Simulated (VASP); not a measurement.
# CuI (Marshite): the band gap up a ladder of functionals, part 2 of 8

How does the gap of CuI (Marshite) depend on the functional? LASPH is on for some levels and off for others; the table marks which. The start is a cell from a database of measured crystal structures.

VASP 6.6.1, plane waves and PAW; the level of theory is named at each step.

Still holding for the runs below: Spin-orbit coupling is off here; it can split and shift levels that hold much weight on I by tenths of an eV or more.

So far, least gap on mesh and path (eV): step 2 (bands, level LDA, k 4×4×4) 0.978.

The database entry behind the starting cell differs from later determinations by our own check (about 0.15 % long (mineral sample)), so it need not match the best structure at ambient conditions.

### Step 3. Bands with PBE, k 4×4×4

This step: PBE; plane waves and PAW (Cu, I) (VASP 6.6.1).

PBE, the usual starting point, adds the gradient of the density.

Input file INCAR:

```
SYSTEM = CuI
PREC = Accurate
ENCUT = 400
EDIFF = 1E-06
NELM = 100
ISMEAR = 0
SIGMA = 0.02
LREAL = .FALSE.
ALGO = Normal
GGA = PE
NBANDS = 21
LORBIT = 11
LWAVE = .FALSE.
LCHARG = .FALSE.
KPAR = 4
```

Input file POSCAR:

```
CuI
1.0
    0.0000000000      3.0315000000      3.0315000000
    3.0315000000      0.0000000000      3.0315000000
    3.0315000000      3.0315000000      0.0000000000
Cu I
1 1
Direct
    0.2500000000      0.2500000000      0.2500000000
    0.0000000000      0.0000000000      0.0000000000
```

Input file KPOINTS:

```
Automatic mesh
0
Gamma
4 4 4
0 0 0
```

Input file KPOINTS_OPT:

```
Line mode
16
Line-mode
Reciprocal
  0.00000000   0.00000000   0.00000000 GAMMA
  0.50000000   0.00000000   0.50000000 X

  0.50000000   0.00000000   0.50000000 X
  0.50000000   0.25000000   0.75000000 W

  0.50000000   0.25000000   0.75000000 W
  0.37500000   0.37500000   0.75000000 K

  0.37500000   0.37500000   0.75000000 K
  0.00000000   0.00000000   0.00000000 GAMMA

  0.00000000   0.00000000   0.00000000 GAMMA
  0.50000000   0.50000000   0.50000000 L

  0.50000000   0.50000000   0.50000000 L
  0.62500000   0.25000000   0.62500000 U

  0.62500000   0.25000000   0.62500000 U
  0.50000000   0.25000000   0.75000000 W

  0.50000000   0.25000000   0.75000000 W
  0.50000000   0.50000000   0.50000000 L

  0.50000000   0.50000000   0.50000000 L
  0.37500000   0.37500000   0.75000000 K

  0.62500000   0.25000000   0.62500000 U
  0.50000000   0.00000000   0.50000000 X
```

PAW data sets: Cu and I (PBE family, release 64).

Run with:

```console
$ mpirun -np 4 vasp_std
```

Numbers of over 12 decimals in the logs are rounded to 6 here.

Log:

```text
[banner, memory and clock lines left out]
running    4 mpi-ranks, on    1 nodes
 distrk:  each k-point on    1 cores,    4 groups
 distr:  one band on    1 cores,    1 groups

 POSCAR found type information on POSCAR CuI
 POSCAR found :  2 types and       2 ions
 LDA part: xc-table for (Slater+PW92), standard interpolation
 POSCAR, INCAR and KPOINTS ok, starting setup
 FFT: planning ... GRIDC
 FFT: planning ... GRID_SOFT
 FFT: planning ... GRID
 WAVECAR not read
 entering main loop
       N       E                     dE             d eps       ncg     rms          rms(c)
DAV:   1     0.946721522217E+02    0.94672E+02   -0.59893E+03   336   0.739E+02
DAV:   2     0.187033038372E+01   -0.92802E+02   -0.81726E+02   356   0.185E+02
DAV:   3    -0.555402291429E+01   -0.74244E+01   -0.72869E+01   417   0.562E+01
DAV:   4    -0.573361584277E+01   -0.17959E+00   -0.17939E+00   406   0.786E+00
DAV:   5    -0.574241665613E+01   -0.88008E-02   -0.87999E-02   508   0.199E+00    0.500E+00
DAV:   6    -0.566773533438E+01    0.74681E-01   -0.19072E+00   406   0.324E+01    0.339E+00
DAV:   7    -0.552786716946E+01    0.13987E+00   -0.47918E-01   396   0.193E+01    0.162E+00
DAV:   8    -0.552845028030E+01   -0.58311E-03   -0.24933E-02   520   0.159E+00    0.351E-01
DAV:   9    -0.552701650611E+01    0.14338E-02   -0.46412E-03   430   0.172E+00    0.995E-02
DAV:  10    -0.552720021876E+01   -0.18371E-03   -0.38597E-04   381   0.104E-01    0.144E-02
DAV:  11    -0.552721433823E+01   -0.14119E-04   -0.34933E-05   451   0.110E-01    0.156E-02
DAV:  12    -0.552721619853E+01   -0.18603E-05   -0.87342E-06   437   0.478E-02    0.329E-03
DAV:  13    -0.552721655537E+01   -0.35684E-06   -0.35721E-07   355   0.822E-03
   1 F= -.55272166E+01 E0= -.55272166E+01  d E =-.142368E-33
 Start KPOINTS_OPT (optional k-point list driver)
k-point batch [1-8\160]
       N       E                     dE             ncg
DAV:   1     0.102788718567E+04    0.10395E+03      341
DAV:   2     0.225646322555E+03   -0.80224E+03      356
DAV:   3     0.160351799701E+03   -0.65295E+02      381
DAV:   4     0.158453568289E+03   -0.18982E+01      409
DAV:   5     0.158368273761E+03   -0.85295E-01      486
DAV:   6     0.158365851983E+03   -0.24218E-02      446
DAV:   7     0.158365808621E+03   -0.43362E-04      486
DAV:   8     0.158365807775E+03   -0.84536E-06      313
[...]
k-point batch [153-160\160]
       N       E                     dE             ncg
DAV:   1     0.881309107818E+03   -0.36504E+04      341
DAV:   2     0.148669546661E+03   -0.73264E+03      361
DAV:   3     0.846431359620E+02   -0.64026E+02      448
DAV:   4     0.831167188560E+02   -0.15264E+01      414
DAV:   5     0.830445888550E+02   -0.72130E-01      510
DAV:   6     0.830437700438E+02   -0.81881E-03      430
DAV:   7     0.830437602272E+02   -0.98166E-05      500
DAV:   8     0.830437601612E+02   -0.65950E-07      345
```

Wall time 8.2 s (4 MPI ranks of Intel Xeon 6975P-C (Granite Rapids), shared host); peak memory 0.59 GiB; 31 s of CPU time.

OUTCAR, selected parts (step 3):

```text
The static configuration has the point symmetry T_d .

 Found      8 irreducible k-points:

   NELECT =      18.0000    total number of electrons

 E-fermi :   4.6138

 k-point     1 :       0.0000    0.0000    0.0000
  band No.  band energies     occupation
    ...
      5       2.5885      2.00000
      6       2.5885      2.00000
      7       4.4460      2.00000
      8       4.4460      2.00000
      9       4.4460      2.00000
     10       5.5822      0.00000
     11       9.3072      0.00000
     12       9.3072      0.00000
     13       9.3073      0.00000
     14      12.6206      0.00000
    ...

 k-point     2 :       0.2500    0.0000    0.0000
  band No.  band energies     occupation
    ...
      5       2.5794      2.00000
      6       2.5794      2.00000
      7       3.1689      2.00000
      8       4.0746      2.00000
      9       4.0746      2.00000
     10       6.7122      0.00000
     11       9.8589      0.00000
     12       9.8590      0.00000
     13       9.9171      0.00000
     14      13.1599      0.00000
    ...

  Total        0.1412862      0.1412862      0.1412862     -0.0000000      0.0000000      0.0000000
  in kB        4.0626321      4.0626321      4.0626321     -0.0000000      0.0000000      0.0000000
  external PRESSURE =       4.0626321 kB  Pullay stress =       0.0000000 kB

 POSITION                                       TOTAL-FORCE (eV/Angst)
 -----------------------------------------------------------------------------------
      1.51575      1.51575      1.51575        -0.000000     -0.000000     -0.000000
      0.00000      0.00000      0.00000         0.000000      0.000000      0.000000
 -----------------------------------------------------------------------------------
    total drift:                                0.000004      0.000004      0.000004

  FREE ENERGIE OF THE ION-ELECTRON SYSTEM (eV)
  ---------------------------------------------------
  free  energy   TOTEN  =        -5.5272165554 eV

  energy  without entropy=       -5.5272165554  energy(sigma->0) =       -5.52721656

 total charge
# of ion       s       p       d       tot
------------------------------------------
    1        0.323   0.261   9.335   9.920
    2        1.490   2.771   0.053   4.313
--------------------------------------------------
tot          1.813   3.032   9.388  14.233

[... 8 parts as in an earlier step ...]

[... 5 further parts left out ...]
```

Numbers from this step:

* SCF cycles: 13
* free energy (TOTEN): -5.527 eV
* Fermi energy: 4.614 eV
* pressure: 0.4063 GPa
* least gap on mesh and path: 1.136 eV
* least direct gap on mesh and path: 1.136 eV

The electronic bands at the labelled points (eV, zero at the valence-band top; v1 is the highest filled band, c1 the lowest empty one):

| point | v4 | v3 | v2 | v1 | c1 | c2 | c3 | c4 |
| --- | --- | --- | --- | --- | --- | --- | --- | --- |
| Γ | -1.86 | 0.00 | 0.00 | 0.00 | 1.14 | 4.86 | 4.86 | 4.86 |
| 0.53 of the way | -1.81 | -1.16 | -0.95 | -0.95 | 3.17 | 3.38 | 6.97 | 6.97 |
| X | -1.80 | -1.77 | -1.50 | -1.50 | 2.71 | 2.90 | 9.19 | 9.75 |
| 0.53 of the way | -1.89 | -1.78 | -1.56 | -1.34 | 3.47 | 3.58 | 7.64 | 7.73 |
| W | -1.90 | -1.78 | -1.61 | -1.26 | 4.49 | 4.65 | 6.01 | 6.36 |
| 0.47 of the way | -1.85 | -1.75 | -1.58 | -1.26 | 3.72 | 4.64 | 6.60 | 6.98 |
| K | -1.83 | -1.72 | -1.51 | -1.25 | 3.09 | 4.61 | 7.52 | 7.83 |
| 0.53 of the way | -1.84 | -1.27 | -0.99 | -0.34 | 3.00 | 4.88 | 5.53 | 5.61 |
| Γ | -1.86 | 0.00 | 0.00 | 0.00 | 1.14 | 4.86 | 4.86 | 4.86 |
| 0.47 of the way | -1.87 | -1.21 | -0.34 | -0.34 | 2.25 | 5.31 | 5.38 | 5.38 |
| L | -1.83 | -1.78 | -0.71 | -0.71 | 2.15 | 5.40 | 5.40 | 7.40 |
| 0.47 of the way | -1.84 | -1.74 | -1.18 | -0.91 | 3.07 | 4.87 | 6.13 | 7.19 |
| U | -1.83 | -1.72 | -1.51 | -1.25 | 3.09 | 4.61 | 7.52 | 7.83 |
| 0.47 of the way | -1.85 | -1.74 | -1.57 | -1.26 | 3.59 | 4.63 | 6.75 | 7.10 |
| W | -1.90 | -1.78 | -1.61 | -1.26 | 4.49 | 4.65 | 6.01 | 6.36 |
| 0.47 of the way | -1.85 | -1.73 | -1.35 | -1.03 | 3.59 | 4.65 | 6.18 | 7.48 |
| L | -1.83 | -1.78 | -0.71 | -0.71 | 2.15 | 5.40 | 5.40 | 7.40 |
| 0.47 of the way | -1.84 | -1.74 | -1.18 | -0.91 | 3.07 | 4.87 | 6.13 | 7.19 |
| K | -1.83 | -1.72 | -1.51 | -1.25 | 3.09 | 4.61 | 7.52 | 7.83 |
| jump to U | -1.83 | -1.72 | -1.51 | -1.25 | 3.09 | 4.61 | 7.52 | 7.83 |
| 0.53 of the way | -1.81 | -1.79 | -1.49 | -1.44 | 2.85 | 3.32 | 8.47 | 9.03 |
| X | -1.80 | -1.77 | -1.50 | -1.50 | 2.71 | 2.90 | 9.19 | 9.75 |

Of the projections kept (Cu, I), the largest for each band there, as a share of the weight inside these atoms' spheres; weight between the spheres isn't counted:

```csv
point,v4,v3,v2,v1,c1,c2,c3,c4
Γ,Cu 0.99,Cu 0.67,Cu 0.67,Cu 0.67,Cu 0.57,Cu 0.60,Cu 0.60,Cu 0.60
X,Cu 0.98,Cu 1.00,Cu 0.93,Cu 0.93,Cu 0.65,Cu 0.67,I 0.77,I 0.52
W,Cu 0.97,Cu 1.00,Cu 0.99,Cu 0.94,I 0.51,I 0.63,Cu 0.58,I 0.58
K,Cu 1.00,Cu 0.98,Cu 0.97,Cu 0.89,Cu 0.65,I 0.56,I 0.69,I 0.60
Γ,Cu 0.99,Cu 0.67,Cu 0.67,Cu 0.67,Cu 0.57,Cu 0.60,Cu 0.60,Cu 0.60
L,Cu 1.00,Cu 0.99,Cu 0.76,Cu 0.76,Cu 0.65,Cu 0.54,Cu 0.54,I 0.72
```

The gap is 1.14 eV, direct at Γ. Against LDA that is +0.16 eV; the cost is about the same.

### Step 4. Bands with r2SCAN, k 4×4×4

This step: r2SCAN; plane waves and PAW (Cu, I) (VASP 6.6.1).

r2SCAN adds the kinetic-energy density, costs more than a GGA and is run with LASPH.

INCAR: that of step 3 with these lines changed.

```diff
@@ -9,3 +9,4 @@
 ALGO = Normal
-GGA = PE
+METAGGA = R2SCAN
+LASPH = .TRUE.
 NBANDS = 21
```

POSCAR is that of step 3.

KPOINTS is that of step 3.

KPOINTS_OPT is that of step 3.

Run with:

```console
$ mpirun -np 4 vasp_std
```

Log:

```text
[banner, memory and clock lines left out]
running    4 mpi-ranks, on    1 nodes
[...]
[... a notice as in an earlier step ...]

 LDA part: xc-table for (None), standard interpolation
 POSCAR, INCAR and KPOINTS ok, starting setup
[...]
entering main loop
       N       E                     dE             d eps       ncg     rms          rms(c)
DAV:   1     0.636130563962E+02    0.63613E+02   -0.61478E+03   336   0.757E+02
DAV:   2    -0.313117354997E+02   -0.94925E+02   -0.83824E+02   356   0.189E+02
DAV:   3    -0.388551451765E+02   -0.75434E+01   -0.74030E+01   409   0.577E+01
DAV:   4    -0.390417364501E+02   -0.18659E+00   -0.18637E+00   409   0.805E+00
[...]
DAV:  14    -0.357599475580E+02   -0.21558E-05   -0.29569E-06   406   0.109E-02    0.790E-03
DAV:  15    -0.357599493666E+02   -0.18087E-05   -0.37637E-07   299   0.896E-03    0.340E-03
DAV:  16    -0.357599487395E+02    0.62711E-06   -0.44137E-07   233   0.127E-02
   1 F= -.35759949E+02 E0= -.35759949E+02  d E =-.417854E-38
 Start KPOINTS_OPT (optional k-point list driver)
k-point batch [1-8\160]
       N       E                     dE             ncg
DAV:   1     0.102159863044E+04    0.97665E+02      341
DAV:   2     0.188705453571E+03   -0.83289E+03      356
DAV:   3     0.120458223458E+03   -0.68247E+02      381
DAV:   4     0.118549262453E+03   -0.19090E+01      409
DAV:   5     0.118465699776E+03   -0.83563E-01      494
DAV:   6     0.118464059591E+03   -0.16402E-02      433
DAV:   7     0.118464032808E+03   -0.26783E-04      510
DAV:   8     0.118464032688E+03   -0.11982E-06      291
[...]
k-point batch [153-160\160]
       N       E                     dE             ncg
DAV:   1     0.869374019383E+03   -0.36623E+04      341
DAV:   2     0.110654087688E+03   -0.75872E+03      361
DAV:   3     0.436401029932E+02   -0.67014E+02      443
DAV:   4     0.420808792710E+02   -0.15592E+01      422
DAV:   5     0.420085709994E+02   -0.72308E-01      499
DAV:   6     0.420077743816E+02   -0.79662E-03      441
DAV:   7     0.420077659529E+02   -0.84288E-05      494
DAV:   8     0.420077658881E+02   -0.64781E-07      358
```

The job ended after 30 s (4 MPI ranks; peak memory 0.63 GiB; 1.9 min of CPU time).

Parts of OUTCAR (step 4):

```text
  Total       -0.3121161     -0.3121161     -0.3121161     -0.0000000     -0.0000000     -0.0000000
  in kB       -8.9747851     -8.9747851     -8.9747851     -0.0000000     -0.0000000     -0.0000000
  external PRESSURE =      -8.9747851 kB  Pullay stress =       0.0000000 kB

 POSITION                                       TOTAL-FORCE (eV/Angst)
 -----------------------------------------------------------------------------------
      1.51575      1.51575      1.51575         0.000000      0.000000      0.000000
      0.00000      0.00000      0.00000        -0.000000     -0.000000     -0.000000
 -----------------------------------------------------------------------------------
    total drift:                               -0.000004     -0.000004     -0.000004

  FREE ENERGIE OF THE ION-ELECTRON SYSTEM (eV)
  ---------------------------------------------------
  free  energy   TOTEN  =       -35.7599487395 eV

  energy  without entropy=      -35.7599487395  energy(sigma->0) =      -35.75994874

[... 2 parts as in an earlier step ...]

[... 1 further part left out ...]
[key lines of the parts left out:]
E-fermi :   4.4492
```

The PAW data sets were made with PBE, which is usual practice but a small mismatch for other functionals.

The electronic bands at the labelled points (eV, zero at the valence-band top; v1 is the highest filled band, c1 the lowest empty one):

```csv
point,v4,v3,v2,v1,c1,c2,c3,c4
Γ,-1.83,0.00,0.00,0.00,1.61,5.24,5.24,5.24
0.53 of the way,-1.79,-1.11,-0.95,-0.95,3.49,3.73,7.40,7.43
X,-1.76,-1.74,-1.50,-1.50,2.93,3.18,9.79,10.40
0.53 of the way,-1.87,-1.75,-1.56,-1.33,3.71,3.90,8.09,8.23
W,-1.90,-1.75,-1.59,-1.25,4.86,4.89,6.49,6.69
0.47 of the way,-1.84,-1.72,-1.56,-1.24,4.02,4.95,7.03,7.39
K,-1.81,-1.70,-1.49,-1.25,3.37,4.93,7.94,8.30
0.53 of the way,-1.81,-1.25,-0.98,-0.34,3.44,5.22,5.93,5.94
Γ,-1.83,0.00,0.00,0.00,1.61,5.24,5.24,5.24
0.47 of the way,-1.85,-1.18,-0.34,-0.34,2.68,5.68,5.77,5.77
L,-1.81,-1.77,-0.71,-0.71,2.54,5.74,5.74,7.71
0.47 of the way,-1.82,-1.73,-1.16,-0.91,3.45,5.16,6.51,7.60
U,-1.81,-1.70,-1.49,-1.25,3.37,4.93,7.94,8.30
0.47 of the way,-1.83,-1.72,-1.55,-1.24,3.88,4.95,7.17,7.53
W,-1.90,-1.75,-1.59,-1.25,4.86,4.89,6.49,6.69
0.47 of the way,-1.83,-1.71,-1.33,-1.03,3.98,4.91,6.58,7.87
L,-1.81,-1.77,-0.71,-0.71,2.54,5.74,5.74,7.71
0.47 of the way,-1.82,-1.73,-1.16,-0.91,3.45,5.16,6.51,7.60
K,-1.81,-1.70,-1.49,-1.25,3.37,4.93,7.94,8.30
jump to U,-1.81,-1.70,-1.49,-1.25,3.37,4.93,7.94,8.30
0.53 of the way,-1.78,-1.77,-1.48,-1.44,3.10,3.59,9.00,9.58
X,-1.76,-1.74,-1.50,-1.50,2.93,3.18,9.79,10.40
```

Of the projections kept (Cu, I), the largest for each band there, as a share of the weight inside these atoms' spheres; weight between the spheres isn't counted:

```
point       v4       v3       v2       v1       c1       c2       c3       c4
    Γ  Cu 0.99  Cu 0.69  Cu 0.69  Cu 0.69  Cu 0.56  Cu 0.60  Cu 0.60  Cu 0.60
    X  Cu 0.98  Cu 1.00  Cu 0.94  Cu 0.94  Cu 0.65  Cu 0.68   I 0.75   I 0.51
    W  Cu 0.97  Cu 1.00  Cu 0.99  Cu 0.94   I 0.63  Cu 0.51  Cu 0.57   I 0.58
    K  Cu 1.00  Cu 0.98  Cu 0.97  Cu 0.90  Cu 0.65   I 0.55   I 0.68   I 0.61
    Γ  Cu 0.99  Cu 0.69  Cu 0.69  Cu 0.69  Cu 0.56  Cu 0.60  Cu 0.60  Cu 0.60
    L  Cu 1.00  Cu 0.99  Cu 0.78  Cu 0.78  Cu 0.65  Cu 0.54  Cu 0.54   I 0.71
```

The gap is 1.61 eV, direct at Γ. Against LDA that is +0.63 eV; this run took 3.8 times the core time.

(Part 2 of 8 ends here.)

[Lines on the potential files, build, host, timing and source positions are cut from VASP's logs without a mark.]

[Logs are printed without paths, hosts, clocks, repeated set-up lines and the standing remarks that a program may print on its own settings, such as how far it seeks lower states.]

[Hosts, paths, dates, database ids (printed as entryN), source tags and the programs' standing remarks are cut or masked in the printed files.]

[A measured line is paired with the nearest computed mode of its activity, which favours agreement.]

[In band tables of VASP the shares of atoms and orbitals are scaled to a sum of 1 inside the atoms' spheres.]
